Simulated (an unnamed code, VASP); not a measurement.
# Cross-check of BN between VASP and the unnamed code, part 2 of 2

Aim: how closely do two programs agree when they are given the same cell, functional and k mesh? The cell is taken from a series of runs on this material, whose earlier steps may have relaxed, scaled, displaced or heated it; both programs get it as it stands.

VASP 6.6.1 and the unnamed code.

So far: Starting point; VASP: relaxation of cell and atoms, r2SCAN, pair 1; the unnamed code: relaxation of cell and atoms, r2SCAN, pair 1; Side by side.

## Step 5: VASP: relaxation of cell and atoms, r2SCAN, pair 2

Level of this step: r2SCAN; plane waves and PAW (N, B) (VASP).

The relaxed volume is the usual yardstick between codes: in a stiff, nearly cubic crystal its relative difference is about their pressure difference at one cell divided by the bulk modulus. This pair takes another cell of the material, with 8 atoms against 4 for the pair before.

The input, INCAR:

```
SYSTEM = BN
PREC = Accurate
ENCUT = 660
EDIFF = 1E-07
NELM = 120
ISMEAR = -1
SIGMA = 0.02
LREAL = .FALSE.
ALGO = Normal
METAGGA = R2SCAN
LASPH = .TRUE.
NBANDS = 24
LORBIT = 11
LWAVE = .FALSE.
LCHARG = .FALSE.
ISIF = 3
IBRION = 2
NSW = 80
EDIFFG = -0.005
GGA_COMPAT = .FALSE.
NELMIN = 4
EFERMI = MIDGAP
LMIXTAU = .TRUE.
KPAR = 2
```

The input, POSCAR:

```
BN
1.0
    2.5500000000      0.0000000000      0.0000000000
   -1.2750000000      2.2083647800      0.0000000000
    0.0000000000      0.0000000000      8.3282651300
N B
4 4
Direct
    0.6666666700      0.3333333300      0.1875000000
    0.0000000000      0.0000000000      0.4375000000
    0.3333333300      0.6666666700      0.6875000000
    0.0000000000      0.0000000000      0.9375000000
    0.6666666700      0.3333333300      0.0000000000
    0.0000000000      0.0000000000      0.2500000000
    0.3333333300      0.6666666700      0.5000000000
    0.0000000000      0.0000000000      0.7500000000
```

The input, KPOINTS:

```
Automatic mesh
0
Gamma
15 15 4
0 0 0
```

Potentials, in the order of the species: N and B (PBE family, release 64).

Started as:

```sh
mpirun -np 2 vasp_std
```

Numbers of over 12 decimals in the logs are rounded to 6 here.

The program printed:

```text
[banner, memory and clock lines left out]
running    2 mpi-ranks, on    1 nodes
[...]
[... a notice as in an earlier step ...]

 LDA part: xc-table for (None), standard interpolation
 POSCAR, INCAR and KPOINTS ok, starting setup
[...]
entering main loop
       N       E                     dE             d eps       ncg     rms          rms(c)
DAV:   1     0.130997850924E+03    0.13100E+03   -0.19838E+04  3888   0.162E+03
DAV:   2    -0.821579649493E+02   -0.21316E+03   -0.20021E+03  5352   0.374E+02
DAV:   3    -0.895799351644E+02   -0.74220E+01   -0.73832E+01  5184   0.653E+01
DAV:   4    -0.896400635451E+02   -0.60128E-01   -0.60049E-01  5128   0.657E+00
[...]
DAV:  22    -0.766246954847E+02   -0.49996E-06   -0.64554E-09  2960   0.759E-04    0.137E-04
DAV:  23    -0.766246953556E+02    0.12910E-06   -0.26328E-09  2848   0.483E-04    0.291E-05
DAV:  24    -0.766246954028E+02   -0.47211E-07   -0.49124E-10  2680   0.153E-04
   1 F= -.76624695E+02 E0= -.76624695E+02  d E =-.766247E+02
[... from here on, the cycles between the ionic steps are left out ...]
   2 F= -.76623978E+02 E0= -.76623978E+02  d E =0.717562E-03
   3 F= -.76633684E+02 E0= -.76633684E+02  d E =-.898882E-02
   4 F= -.76633673E+02 E0= -.76633673E+02  d E =0.109230E-04
   5 F= -.76633850E+02 E0= -.76633850E+02  d E =-.165777E-03
   6 F= -.76633853E+02 E0= -.76633853E+02  d E =-.293631E-05
   7 F= -.76633857E+02 E0= -.76633857E+02  d E =-.732465E-05
[...]
reached required accuracy - stopping structural energy minimisation
```

Hardware: 2 MPI ranks of Intel Xeon Platinum 8488C (Sapphire Rapids), shared host.

From OUTCAR (step 5):

```text
  Total       -0.0000497     -0.0000497     -0.0021848      0.0000000      0.0000000      0.0000000
  in kB       -0.0016865     -0.0016865     -0.0741136      0.0000000      0.0000000      0.0000000
  external PRESSURE =      -0.0258289 kB  Pullay stress =       0.0000000 kB

 POSITION                                       TOTAL-FORCE (eV/Angst)
 -----------------------------------------------------------------------------------
      1.27528      0.73628      1.57556         0.000000     -0.000000     -0.000308
     -0.00000      0.00000      3.66357        -0.000000     -0.000000     -0.000114
     -0.00000      1.47256      5.76739        -0.000000      0.000000     -0.000308
      0.00000      0.00000      7.85540        -0.000000      0.000000     -0.000114
      1.27528      0.73628      8.38107         0.000000     -0.000000     -0.000308
      0.00000      0.00000      2.09914        -0.000000     -0.000000      0.000730
     -0.00000      1.47256      4.18924        -0.000000      0.000000     -0.000308
     -0.00000      0.00000      6.29097        -0.000000     -0.000000      0.000730
 -----------------------------------------------------------------------------------
    total drift:                               -0.000000     -0.000000      0.001146

  FREE ENERGIE OF THE ION-ELECTRON SYSTEM (eV)
  ---------------------------------------------------
  free  energy   TOTEN  =       -76.6338573197 eV

  energy  without entropy=      -76.6338573197  energy(sigma->0) =      -76.63385732

[... 1 part as in an earlier step ...]

[... 3 further parts left out ...]
[key lines of the parts left out:]
E-fermi :  10.3703
```

## Step 6: unnamed code: relaxation of cell and atoms, r2SCAN, pair 2

The same cell, functional, mesh and smearing now go to the unnamed code.

The cell is taken from a series of runs on this material, whose earlier steps may have relaxed, scaled, displaced or heated it; both programs get it as it stands.

The input, input.yaml:

```yaml
crystal:
  lattice:
    - [2.55, 0.0, 0.0]
    - [-1.275, 2.20836478, 0.0]
    - [0.0, 0.0, 8.32826513]
  atoms:
    - { symbol: "N", position: [0.66666667, 0.33333333, 0.1875] }
    - { symbol: "N", position: [0.0, 0.0, 0.4375] }
    - { symbol: "N", position: [0.33333333, 0.66666667, 0.6875] }
    - { symbol: "N", position: [0.0, 0.0, 0.9375] }
    - { symbol: B, position: [0.66666667, 0.33333333, 0.0] }
    - { symbol: B, position: [0.0, 0.0, 0.25] }
    - { symbol: B, position: [0.33333333, 0.66666667, 0.5] }
    - { symbol: B, position: [0.0, 0.0, 0.75] }
kpoints:
  mp_grid: { grid: [15, 15, 4] }
scf:
  occupations: { method: fermi_dirac, width: 0.02 }
hamiltonian:
  xc: r2scan
  pseudopotentials: { kind: paw, paw: { folder: soft_1 } }
basis:
  ecutwfc: 600
output:
  forces: true
  stress: true
relax:
  f_tol: 0.005
  max_steps: 70
  cell: { stress_tol: 0.02, p_target: 0 }
```

Started as:

```sh
dft run input.yaml --threads 4 --pin off --max-ram 10240MiB --backend cpu --events-out ev --progress --plain --runs-dir out
```

The program printed:

```text
[...]
Crystal: 8 atoms, lattice volume = 46.899 Å³
Basis set: ecut = 600 eV, 1569 PW (Γ), exchange–correlation on 96×96×288 points (64 copies of the dense FFT grid, shifted against one another)
Bands: 24, of which v1, the nominal top of the filled ones, is band 16 counted from 1 (15 counted from 0)
Symmetry: 12 space group operations
[...]
- [-1.273652, 2.206029, 0]
    - [0, 0.0, 8.373143]
  atoms:
    - { symbol: N, position: [0.666667, 0.333333, 0.187935] }
    - { symbol: N, position: [0, 0, 0.436994] }
    - { symbol: N, position: [0.333333, 0.666667, 0.687935] }
    - { symbol: N, position: [0, 0, 0.936994] }
    - { symbol: B, position: [0.666667, 0.333333, -0.000313221] }
    - { symbol: B, position: [0, 0, 0.250384] }
    - { symbol: B, position: [0.333333, 0.666667, 0.499687] }
    - { symbol: B, position: [0, 0, 0.750384] }
[key lines of the parts left out:]
SCF converged after 6 iterations
Free energy (F): -2175.979939 eV
Fermi energy:    14.187352 eV
P = ⅓ Tr σ = 0.0025 GPa (0.025 kbar)
```

Together with a second run for the bands and any earlier pass of the relaxation (not shown), it took 60 s on 4 threads of Arm Neoverse N1, shared host.

## Step 7: Comparison

The two programs side by side:

```tsv
quantity	unnamed code	VASP	difference
volume (Å³)	47.05	47.23	-0.38 %
edge a after relaxation, in the typed setting (Å)	2.547	2.551	-0.13 %
edge c after relaxation, in the typed setting (Å)	8.373	8.384	-0.13 %
```

## Step 8: VASP: relaxation of cell and atoms, r2SCAN, pair 3

The relaxed volume is the usual yardstick between codes: in a stiff, nearly cubic crystal its relative difference is about their pressure difference at one cell divided by the bulk modulus. This pair takes another cell of the material, with 12 atoms against 8 for the pair before.

INCAR: that of step 5 with these lines changed.

```diff
@@ -11,3 +11,3 @@
 LASPH = .TRUE.
-NBANDS = 24
+NBANDS = 36
 LORBIT = 11
```

The input, POSCAR:

```
BN
1.0
    2.5500000000      0.0000000000      0.0000000000
   -1.2750000000      2.2083647800      0.0000000000
    0.0000000000      0.0000000000     12.4923976900
N B
6 6
Direct
    0.0000000000      0.0000000000      0.1250000000
    0.3333333300      0.6666666700      0.2916666700
    0.6666666700      0.3333333300      0.4583333300
    0.0000000000      0.0000000000      0.6250000000
    0.6666666700      0.3333333300      0.7916666700
    0.3333333300      0.6666666700      0.9583333300
    0.0000000000      0.0000000000      0.0000000000
    0.3333333300      0.6666666700      0.1666666700
    0.6666666700      0.3333333300      0.3333333300
    0.0000000000      0.0000000000      0.5000000000
    0.6666666700      0.3333333300      0.6666666700
    0.3333333300      0.6666666700      0.8333333300
```

The input, KPOINTS:

```
Automatic mesh
0
Gamma
15 15 3
0 0 0
```

Started as:

```sh
mpirun -np 2 vasp_std
```

The program printed:

```text
[banner, memory and clock lines left out]
running    2 mpi-ranks, on    1 nodes
[...]
[... a notice as in an earlier step ...]

 LDA part: xc-table for (None), standard interpolation
 POSCAR, INCAR and KPOINTS ok, starting setup
[...]
entering main loop
       N       E                     dE             d eps       ncg     rms          rms(c)
DAV:   1     0.220378688316E+03    0.22038E+03   -0.30605E+04  3888   0.164E+03
DAV:   2    -0.120246377740E+03   -0.34063E+03   -0.32212E+03  4892   0.388E+02
DAV:   3    -0.134330729149E+03   -0.14084E+02   -0.13995E+02  5172   0.781E+01
DAV:   4    -0.134487957071E+03   -0.15723E+00   -0.15685E+00  5200   0.860E+00
[...]
DAV:  28    -0.114974588011E+03   -0.18397E-06   -0.89050E-10  2528   0.251E-04    0.620E-05
DAV:  29    -0.114974587868E+03    0.14300E-06   -0.34963E-10  2516   0.124E-04    0.255E-05
DAV:  30    -0.114974587913E+03   -0.44686E-07   -0.16347E-10  2508   0.713E-05
   1 F= -.11497459E+03 E0= -.11497459E+03  d E =-.114975E+03
[... from here on, the cycles between the ionic steps are left out ...]
   2 F= -.11497649E+03 E0= -.11497649E+03  d E =-.190430E-02
   3 F= -.11498404E+03 E0= -.11498404E+03  d E =-.945204E-02
   4 F= -.11498394E+03 E0= -.11498394E+03  d E =0.103676E-03
   5 F= -.11498431E+03 E0= -.11498431E+03  d E =-.266148E-03
   6 F= -.11498432E+03 E0= -.11498432E+03  d E =-.128130E-04
   7 F= -.11498433E+03 E0= -.11498433E+03  d E =-.279730E-04
[...]
reached required accuracy - stopping structural energy minimisation
```

OUTCAR, selected parts (step 8):

```text
  Total        0.0131558      0.0131558     -0.0061415      0.0000000      0.0000000     -0.0000000
  in kB        0.2976429      0.2976429     -0.1389491      0.0000000      0.0000000     -0.0000000
  external PRESSURE =       0.1521122 kB  Pullay stress =       0.0000000 kB

 POSITION                                       TOTAL-FORCE (eV/Angst)
 -----------------------------------------------------------------------------------
     -0.00000      0.00000      1.57431         0.000000      0.000000      0.000248
     -0.00000      1.47337      3.66271        -0.000000      0.000000      0.000526
      1.27597      0.73668      5.74897        -0.000000      0.000000     -0.000508
     -0.00000      0.00000      7.85239         0.000000     -0.000000      0.000248
      1.27597      0.73668      9.94078         0.000000     -0.000000      0.000526
     -0.00000      1.47337     12.02705         0.000000     -0.000000     -0.000508
     -0.00000      0.00000     12.55265         0.000000      0.000000     -0.000844
     -0.00000      1.47337      2.09822         0.000000     -0.000000      0.000933
      1.27597      0.73668      4.18398         0.000000     -0.000000     -0.000354
     -0.00000      0.00000      6.27458         0.000000      0.000000     -0.000844
      1.27597      0.73668      8.37629        -0.000000      0.000000      0.000933
     -0.00000      1.47337     10.46206        -0.000000      0.000000     -0.000354
 -----------------------------------------------------------------------------------
    total drift:                               -0.000000     -0.000000      0.000890

  FREE ENERGIE OF THE ION-ELECTRON SYSTEM (eV)
  ---------------------------------------------------
  free  energy   TOTEN  =      -114.9843340683 eV

  energy  without entropy=     -114.9843340683  energy(sigma->0) =     -114.98433407

[... 1 part as in an earlier step ...]

[... 3 further parts left out ...]
[key lines of the parts left out:]
E-fermi :  10.1871
```

## Step 9: unnamed code: relaxation of cell and atoms, r2SCAN, pair 3

The same cell, functional, mesh and smearing now go to the unnamed code.

The cell is taken from a series of runs on this material, whose earlier steps may have relaxed, scaled, displaced or heated it; both programs get it as it stands.

input.yaml, the sections that differ from step 6:

```yaml
crystal:
  lattice:
    - [2.55, 0.0, 0.0]
    - [-1.275, 2.20836478, 0.0]
    - [0.0, 0.0, 12.49239769]
  atoms:
    - { symbol: "N", position: [0.0, 0.0, 0.125] }
    - { symbol: "N", position: [0.33333333, 0.66666667, 0.29166667] }
    - { symbol: "N", position: [0.66666667, 0.33333333, 0.45833333] }
    - { symbol: "N", position: [0.0, 0.0, 0.625] }
    - { symbol: "N", position: [0.66666667, 0.33333333, 0.79166667] }
    - { symbol: "N", position: [0.33333333, 0.66666667, 0.95833333] }
    - { symbol: B, position: [0.0, 0.0, 0.0] }
    - { symbol: B, position: [0.33333333, 0.66666667, 0.16666667] }
    - { symbol: B, position: [0.66666667, 0.33333333, 0.33333333] }
    - { symbol: B, position: [0.0, 0.0, 0.5] }
    - { symbol: B, position: [0.66666667, 0.33333333, 0.66666667] }
    - { symbol: B, position: [0.33333333, 0.66666667, 0.83333333] }
kpoints:
  mp_grid: { grid: [15, 15, 3] }
# scf, hamiltonian, basis, output, relax: as in step 6
```

Started as:

```sh
dft run input.yaml --threads 4 --pin off --max-ram 10240MiB --backend cpu --events-out ev --progress --plain --runs-dir out
```

The program printed:

```text
[...]
Crystal: 12 atoms, lattice volume = 70.349 Å³
Basis set: ecut = 600 eV, 2317 PW (Γ), exchange–correlation on 96×96×400 points (64 copies of the dense FFT grid, shifted against one another)
Bands: 36, of which v1, the nominal top of the filled ones, is band 24 counted from 1 (23 counted from 0)
Symmetry: 12 space group operations
[...]
- { symbol: N, position: [0.666667, 0.333333, 0.791709] }
    - { symbol: N, position: [0.333333, 0.666667, 0.957860] }
    - { symbol: B, position: [0, 0, -0.000284186] }
    - { symbol: B, position: [0.333333, 0.666667, 0.167111] }
    - { symbol: B, position: [0.666667, 0.333333, 0.333219] }
    - { symbol: B, position: [0, 0, 0.499716] }
    - { symbol: B, position: [0.666667, 0.333333, 0.667111] }
    - { symbol: B, position: [0.333333, 0.666667, 0.833219] }
[key lines of the parts left out:]
SCF converged after 6 iterations
Free energy (F): -3264.003464 eV
Fermi energy:    14.004020 eV
P = ⅓ Tr σ = -0.0007 GPa (-0.007 kbar)
```

Together with a second run for the bands and any earlier pass of the relaxation (not shown), it took 41 s on 4 threads of Arm Neoverse V2, shared host.

## Step 10: Comparison

The two programs side by side:

```tsv
quantity	unnamed code	VASP	difference
volume (Å³)	70.55	70.82	-0.37 %
edge a after relaxation, in the typed setting (Å)	2.549	2.552	-0.12 %
edge c after relaxation, in the typed setting (Å)	12.540	12.556	-0.13 %
```

## Step 11: Results

| Property | Result |
| --- | --- |
| difference in volume (relaxation of cell and atoms, r2SCAN, pair 1) | -0.38 % |
| difference in volume (relaxation of cell and atoms, r2SCAN, pair 2) | -0.38 % |
| difference in volume (relaxation of cell and atoms, r2SCAN, pair 3) | -0.37 % |

What this shows: The difference in volume is -0.38 % (relaxation of cell and atoms, r2SCAN, pair 1), within the 1.2 % picked in this series as the mark of a large difference, as far as the stopping tolerances let one tell. 1 further pair of this series is not shown here. How closely two codes agree says nothing of how well the functional describes the real material.

[Lines on the potential files, build, host, timing and source positions are cut from VASP's logs without a mark.]

[Logs are printed without paths, hosts, clocks, repeated set-up lines and the standing remarks that a program may print on its own settings, such as how far it seeks lower states.]

[Hosts, paths, dates, database ids (printed as entryN), source tags and the programs' standing remarks are cut or masked in the printed files.]

[VASP runs that did not converge can be left out without a line of their own.]
